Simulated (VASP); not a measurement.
These are PBEsol GGA, VASP's PBE PAW potentials (set 64) (plane waves; VASP) values and carry that method's errors.

VASP ran on this input.

**KPOINTS**
```
kpoints
0
Gamma
  8 8 8
0 0 0
```

INCAR:
```
EDIFF = 1E-6   ! SCF stop (eV)
ISMEAR = 1   ! Methfessel-Paxton
ALGO = Normal   ! blocked Davidson
SYSTEM = TiTe
LCHARG = F
IBRION = 2
ENCUT = 400   ! plane-wave cut-off (eV)
NSW = 60
GGA = PS   ! PBEsol
SIGMA = 0.1   ! width (eV)
LMAXMIX = 4   ! l cut-off of mixed one-centre charges
PREC = Accurate
EDIFFG = -0.01
LREAL = F   ! projection in real space or not
LASPH = T   ! aspherical one-centre terms
ISIF = 3   ! ions, shape and volume
NELM = 100
LWAVE = F
```

POSCAR:
```
TiTe
1.0
  0.0000000000   3.4410080000   3.4410080000
  3.4410080000   0.0000000000   3.4410080000
  3.4410080000   3.4410080000   0.0000000000
Ti Te
1 1
Cartesian
  0.0000000000   0.0000000000   0.0000000000
  1.7205040000   1.7205040000   1.7205040000
```

POTCAR, in this order: Ti_sv Te (PBE.64 set). Program: vasp_std.

The run wrote:

### OUTCAR
```
 ion  position               nearest neighbor table
   1  0.000  0.000  0.000-   2 2.98   2 2.98   2 2.98   2 2.98
   2  0.250  0.250  0.250-   1 2.98   1 2.98   1 2.98   1 2.98
  LATTYP: Found a face centered cubic cell.
 ALAT       =     6.8820160000
 Subroutine PRICEL returns:
 Original cell was already a primitive cell.
 Subroutine GETGRP returns: Found 24 space group operations
The static configuration has the point symmetry T_d .
The dynamic configuration has the point symmetry T_d .
 Subroutine INISYM returns: Found 24 space group operations
 Subroutine IBZKPT returns following result:
 Found     29 irreducible k-points:

 Following reciprocal coordinates:
            Coordinates               Weight
  0.000000  0.000000  0.000000      1.000000
  0.125000  0.000000  0.000000      8.000000
  0.250000  0.000000  0.000000      8.000000
  0.375000  0.000000  0.000000      8.000000
  0.500000  0.000000  0.000000      4.000000
  0.125000  0.125000  0.000000      6.000000
  0.250000  0.125000  0.000000     24.000000
  0.375000  0.125000  0.000000     24.000000
  0.500000  0.125000  0.000000     24.000000
 -0.375000  0.125000  0.000000     24.000000
 -0.250000  0.125000  0.000000     24.000000
 -0.125000  0.125000  0.000000     12.000000
  0.250000  0.250000  0.000000      6.000000
  0.375000  0.250000  0.000000     24.000000
  0.500000  0.250000  0.000000     24.000000
 -0.375000  0.250000  0.000000     24.000000
 -0.250000  0.250000  0.000000     12.000000
  0.375000  0.375000  0.000000      6.000000
  0.500000  0.375000  0.000000     24.000000
 -0.375000  0.375000  0.000000     12.000000
  0.500000  0.500000  0.000000      3.000000
  0.375000  0.250000  0.125000     24.000000
  0.500000  0.250000  0.125000     48.000000
 -0.375000  0.250000  0.125000     24.000000
...
```

**OSZICAR**
```
...
DAV:  12    -0.118492807079E+02    0.72066E-06   -0.41080E-06   851   0.169E-02
   2 F= -.11849281E+02 E0= -.11848721E+02  d E =-.911660E+00
       N       E                     dE             d eps       ncg     rms          rms(c)
DAV:   1    -0.122764495663E+02   -0.42717E+00   -0.78388E+00   899   0.379E+01    0.548E+00
DAV:   2    -0.119694861078E+02    0.30696E+00   -0.38721E+00  1015   0.227E+01    0.166E+00
DAV:   3    -0.118659168316E+02    0.10357E+00   -0.44516E-01   958   0.697E+00    0.552E-01
DAV:   4    -0.118631452224E+02    0.27716E-02   -0.61541E-02  1014   0.160E+00    0.271E-01
DAV:   5    -0.118660721608E+02   -0.29269E-02   -0.78232E-03  1136   0.711E-01    0.259E-01
DAV:   6    -0.118680435104E+02   -0.19713E-02   -0.55056E-03  1071   0.606E-01    0.383E-02
DAV:   7    -0.118681178516E+02   -0.74341E-04   -0.10319E-03  1003   0.248E-01    0.701E-02
DAV:   8    -0.118681595423E+02   -0.41691E-04   -0.70462E-05   844   0.897E-02    0.228E-02
DAV:   9    -0.118681480852E+02    0.11457E-04   -0.39175E-05  1065   0.515E-02    0.634E-03
DAV:  10    -0.118681475783E+02    0.50692E-06   -0.41975E-06  1003   0.153E-02
   3 F= -.11868148E+02 E0= -.11867700E+02  d E =-.930527E+00
       N       E                     dE             d eps       ncg     rms          rms(c)
DAV:   1    -0.118801748804E+02   -0.12027E-01   -0.24158E-01   904   0.653E+00    0.928E-01
DAV:   2    -0.118704412677E+02    0.97336E-02   -0.10837E-01  1017   0.376E+00    0.280E-01
DAV:   3    -0.118677002858E+02    0.27410E-02   -0.12596E-02   990   0.116E+00    0.100E-01
DAV:   4    -0.118676062901E+02    0.93996E-04   -0.19516E-03   999   0.314E-01    0.526E-02
DAV:   5    -0.118676853190E+02   -0.79029E-04   -0.13825E-04   963   0.878E-02    0.391E-02
DAV:   6    -0.118677531444E+02   -0.67825E-04   -0.26323E-04  1261   0.873E-02    0.140E-02
DAV:   7    -0.118677524633E+02    0.68108E-06   -0.10218E-05   868   0.248E-02    0.921E-03
DAV:   8    -0.118677513210E+02    0.11423E-05   -0.20886E-06   714   0.163E-02    0.531E-03
DAV:   9    -0.118677518379E+02   -0.51692E-06   -0.67926E-07   385   0.787E-03
   4 F= -.11867752E+02 E0= -.11867321E+02  d E =-.930131E+00
       N       E                     dE             d eps       ncg     rms          rms(c)
DAV:   1    -0.118677981258E+02   -0.46805E-04   -0.28996E-04   904   0.226E-01    0.314E-02
DAV:   2    -0.118677864036E+02    0.11722E-04   -0.12760E-04  1033   0.129E-01    0.969E-03
DAV:   3    -0.118677832045E+02    0.31991E-05   -0.14716E-05   998   0.395E-02    0.345E-03
DAV:   4    -0.118677832234E+02   -0.18976E-07   -0.22260E-06   749   0.109E-02
   5 F= -.11867783E+02 E0= -.11867351E+02  d E =-.313855E-04
       N       E                     dE             d eps       ncg     rms          rms(c)
DAV:   1    -0.118680054515E+02   -0.22225E-03   -0.26537E-03   904   0.683E-01    0.956E-02
DAV:   2    -0.118678977368E+02    0.10771E-03   -0.11573E-03  1017   0.389E-01    0.290E-02
DAV:   3    -0.118678690567E+02    0.28680E-04   -0.13421E-04   998   0.119E-01    0.102E-02
DAV:   4    -0.118678688059E+02    0.25078E-06   -0.22477E-05   984   0.339E-02    0.599E-03
DAV:   5    -0.118678701420E+02   -0.13361E-05   -0.14033E-06   747   0.888E-03    0.426E-03
DAV:   6    -0.118678717273E+02   -0.15853E-05   -0.30681E-06   922   0.924E-03    0.157E-03
DAV:   7    -0.118678718236E+02   -0.96297E-07   -0.16706E-07   377   0.305E-03
   6 F= -.11867872E+02 E0= -.11867438E+02  d E =-.119986E-03
       N       E                     dE             d eps       ncg     rms          rms(c)
DAV:   1    -0.118678732919E+02   -0.15646E-05   -0.72355E-07   377   0.125E-02    0.156E-03
DAV:   2    -0.118678732392E+02    0.52686E-07   -0.14404E-07   377   0.580E-03
   7 F= -.11867873E+02 E0= -.11867440E+02  d E =-.141560E-05
       N       E                     dE             d eps       ncg     rms          rms(c)
DAV:   1    -0.118678776671E+02   -0.43752E-05   -0.64926E-06   889   0.343E-02    0.501E-03
DAV:   2    -0.118678773185E+02    0.34864E-06   -0.27399E-06   613   0.196E-02
   8 F= -.11867877E+02 E0= -.11867443E+02  d E =-.549488E-05
       N       E                     dE             d eps       ncg     rms          rms(c)
DAV:   1    -0.118678867691E+02   -0.91020E-05   -0.28576E-05   864   0.734E-02    0.980E-03
DAV:   2    -0.118678855312E+02    0.12380E-05   -0.11570E-05   883   0.394E-02    0.294E-03
DAV:   3    -0.118678852244E+02    0.30679E-06   -0.13109E-06   543   0.128E-02
   9 F= -.11867885E+02 E0= -.11867451E+02  d E =-.134008E-04
       N       E                     dE             d eps       ncg     rms          rms(c)
DAV:   1    -0.118679063719E+02   -0.20841E-04   -0.99064E-05   899   0.134E-01    0.187E-02
DAV:   2    -0.118679020655E+02    0.43064E-05   -0.48051E-05  1052   0.785E-02    0.591E-03
DAV:   3    -0.118679009063E+02    0.11591E-05   -0.53700E-06   846   0.239E-02    0.179E-03
DAV:   4    -0.118679010211E+02   -0.11479E-06   -0.90905E-07   390   0.703E-03
  10 F= -.11867901E+02 E0= -.11867467E+02  d E =-.291975E-04
       N       E                     dE             d eps       ncg     rms          rms(c)
DAV:   1    -0.118679527114E+02   -0.51805E-04   -0.42542E-04   899   0.275E-01    0.380E-02
DAV:   2    -0.118679354235E+02    0.17288E-04   -0.18537E-04  1028   0.156E-01    0.115E-02
DAV:   3    -0.118679308499E+02    0.45735E-05   -0.21340E-05   993   0.477E-02    0.395E-03
DAV:   4    -0.118679309612E+02   -0.11128E-06   -0.36373E-06   819   0.136E-02
  11 F= -.11867931E+02 E0= -.11867496E+02  d E =-.591376E-04
       N       E                     dE             d eps       ncg     rms          rms(c)
DAV:   1    -0.118680720425E+02   -0.14119E-03   -0.17187E-03   904   0.551E-01    0.763E-02
DAV:   2    -0.118680026572E+02    0.69385E-04   -0.74690E-04  1017   0.313E-01    0.233E-02
DAV:   3    -0.118679843394E+02    0.18318E-04   -0.86006E-05   990   0.957E-02    0.792E-03
DAV:   4    -0.118679845146E+02   -0.17512E-06   -0.15079E-05   994   0.273E-02    0.509E-03
DAV:   5    -0.118679854922E+02   -0.97767E-06   -0.86352E-07   577   0.715E-03
  12 F= -.11867985E+02 E0= -.11867549E+02  d E =-.113669E-03
       N       E                     dE             d eps       ncg     rms          rms(c)
DAV:   1    -0.118684235618E+02   -0.43905E-03   -0.68513E-03   904   0.110E+00    0.155E-01
DAV:   2    -0.118681443181E+02    0.27924E-03   -0.30102E-03  1017   0.628E-01    0.467E-02
DAV:   3    -0.118680695183E+02    0.74800E-04   -0.34843E-04   993   0.193E-01    0.170E-02
DAV:   4    -0.118680676526E+02    0.18657E-05   -0.56776E-05   984   0.546E-02    0.912E-03
DAV:   5    -0.118680704816E+02   -0.28290E-05   -0.36530E-06   925   0.144E-02    0.666E-03
DAV:   6    -0.118680737446E+02   -0.32630E-05   -0.74311E-06  1173   0.141E-02    0.249E-03
DAV:   7    -0.118680738697E+02   -0.12516E-06   -0.22345E-07   408   0.385E-03
  13 F= -.11868074E+02 E0= -.11867635E+02  d E =-.202046E-03
       N       E                     dE             d eps       ncg     rms          rms(c)
DAV:   1    -0.118695756439E+02   -0.15019E-02   -0.27739E-02   904   0.221E+00    0.312E-01
DAV:   2    -0.118684440247E+02    0.11316E-02   -0.12032E-02  1017   0.126E+00    0.935E-02
DAV:   3    -0.118681452461E+02    0.29878E-03   -0.14033E-03  1006   0.387E-01    0.349E-02
DAV:   4    -0.118681343844E+02    0.10862E-04   -0.22212E-04   974   0.110E-01    0.179E-02
DAV:   5    -0.118681444695E+02   -0.10085E-04   -0.14893E-05   976   0.290E-02    0.131E-02
DAV:   6    -0.118681550983E+02   -0.10629E-04   -0.28732E-05  1239   0.264E-02    0.543E-03
DAV:   7    -0.118681553809E+02   -0.28260E-06   -0.78162E-07   575   0.688E-03
  14 F= -.11868155E+02 E0= -.11867711E+02  d E =-.283557E-03
```

File OUTCAR:
```
------------------------ aborting loop because EDIFF is reached ----------------------------------------
  FORCE on cell =-STRESS in cart. coord.  units (eV):
  Direction    XX          YY          ZZ          XY          YZ          ZX
  --------------------------------------------------------------------------------------
  Total       -0.0121467     -0.0121467     -0.0121467      0.0000000     -0.0000000      0.0000000
  in kB       -0.3329788     -0.3329788     -0.3329788      0.0000000     -0.0000000      0.0000000
  external PRESSURE =      -0.3329788 kB  Pullay stress =       0.0000000 kB
  volume of cell :       58.45
      direct lattice vectors                 reciprocal lattice vectors
    -0.000000000  3.080168418  3.080168418    -0.162328786  0.162328786  0.162328786
     3.080168418  0.000000000  3.080168418     0.162328786 -0.162328786  0.162328786
     3.080168418  3.080168418  0.000000000     0.162328786  0.162328786 -0.162328786
 POSITION                                       TOTAL-FORCE (eV/Angst)
 -----------------------------------------------------------------------------------
      0.00000      0.00000      0.00000        -0.000000     -0.000000      0.000000
      1.54008      1.54008      1.54008         0.000000      0.000000     -0.000000
 -----------------------------------------------------------------------------------
    total drift:                                0.000000      0.000000      0.000000
  FREE ENERGIE OF THE ION-ELECTRON SYSTEM (eV)
  ---------------------------------------------------
  free  energy   TOTEN  =       -11.8681553809 eV

  energy  without entropy=      -11.8668226361  energy(sigma->0) =      -11.86771113

 reached required accuracy - stopping structural energy minimisation
```
(Selected blocks of OUTCAR.)

### CONTCAR
```
TiTe
   1.00000000000000
    -0.0000000000000000    3.0801684180675490    3.0801684180675495
     3.0801684180675490    0.0000000000000000    3.0801684180675495
     3.0801684180675490    3.0801684180675490    0.0000000000000000
  Ti              Te
     1     1
Direct
     0.0000000000000000    0.0000000000000000    0.0000000000000000
     0.2500000000000000    0.2500000000000000    0.2500000000000000
```

**OUTCAR**
```
 val. band max:        5.9482691594   @ k =  -0.2500   0.3750   0.1250

 cond. band min:       5.9860812821   @ k =   0.2500   0.0000   0.0000


 Fermi energy:         5.9727334409

 k-point     1 :       0.0000    0.0000    0.0000
  band No.  band energies     occupation
      1     -51.3619      2.00000
      2     -27.7584      2.00000
      3     -27.7584      2.00000
      4     -27.7584      2.00000
      5      -6.6317      2.00000
      6       2.6403      2.00000
      7       2.6403      2.00000
      8       2.6403      2.00000
      9       6.0523      0.02200
     10       6.0523      0.02200
     11       7.6069     -0.00000
     12       9.1628      0.00000
     13       9.1628      0.00000

 k-point     2 :       0.1250    0.0000    0.0000
  band No.  band energies     occupation
      1     -51.3617      2.00000
      2     -27.7608      2.00000
      3     -27.7588      2.00000
      4     -27.7588      2.00000
      5      -6.5416      2.00000
      6       2.3094      2.00000
      7       2.6658      2.00000
      8       2.6658      2.00000
      9       6.0133      0.37167
     10       6.0133      0.37167
     11       7.8586     -0.00000
     12       8.7303      0.00000
     13       8.9552      0.00000

 k-point     3 :       0.2500    0.0000    0.0000
  band No.  band energies     occupation
      1     -51.3614      2.00000
      2     -27.7668      2.00000
      3     -27.7597      2.00000
      4     -27.7597      2.00000
      5      -6.3101      2.00000
      6       1.6337      2.00000
      7       2.7193      2.00000
      8       2.7193      2.00000
      9       5.9861      0.77630
     10       5.9861      0.77630
     11       7.2391     -0.00000
     12       8.4732      0.00000
     13       8.4732      0.00000

 k-point     4 :       0.3750    0.0000    0.0000
  band No.  band energies     occupation
      1     -51.3611      2.00000
      2     -27.7727      2.00000
      3     -27.7606      2.00000
...
```

Energy and stress use the plane-wave basis of the starting cell. Unless said otherwise, spin-orbit coupling is left out, though it shifts the bands of the heavy elements here.

The structure was generated: TiTe was put into the zinc blende type (F-43m), which need not be its known phase. This run relaxes it. Symmetry was kept, so distortions that lower it aren't found. The run is not spin-polarised, so a magnetic state, which the partly filled Ti d shell may favour, wasn't tried. Bands at the Fermi level are partly filled: this state is a metal, and the printed band edges bound no gap.
